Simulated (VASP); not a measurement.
GaF, 2 atoms in the cell. It takes space group F-43m (No. 216, cubic). The conventional cell has a = 5.154 Å, b = 5.154 Å, c = 5.154 Å, α = 90.00°, β = 90.00°, γ = 90.00°. Ga (site symmetry -43m) has 4 F at 2.23 Å as nearest neighbours. F (site symmetry -43m) has 4 Ga at 2.23 Å as nearest neighbours. The cell was built by a generator and needn't be a form met in nature.

```yaml
Program: VASP 6.6.1
Task: electric field gradients
Functional: HSE03
Dispersion: D4
Potentials_or_basis: VASP PAW PBE potentials, release 64 (Ga_d_GW, F_GW)
Cutoff: 550 eV
k_mesh: 5 × 5 × 5
Occupations: tetrahedron
Spin: no spin polarisation
Grid_for_exact_exchange_PRECFOCK: Fast
Further_INCAR_settings: ALGO = Normal; EDIFF = 1e-08
```

Potentials or basis: VASP PAW PBE potentials, release 64 (Ga_d_GW, F_GW).

Command:

```sh
$ cat potpaw_PBE.64/Ga_d_GW/POTCAR potpaw_PBE.64/F_GW/POTCAR > POTCAR
$ cp INCAR.step1 INCAR
$ mpirun -np 1 vasp_std > vasp.out
$ cp INCAR.step2 INCAR
$ mpirun -np 1 vasp_std > vasp.out
```

Hardware: 1 thread of Intel(R) Xeon(R) Platinum 8375C CPU @ 2.90GHz (Ice Lake), with other jobs on the host.

Task: Estimate the wall time of this run.

Result: Wall time 5.9 min on 1 thread of Intel(R) Xeon(R) Platinum 8375C CPU @ 2.90GHz (Ice Lake), on a shared host, peak memory 0.27 GiB. Counts: scf iterations 14, k points 10.
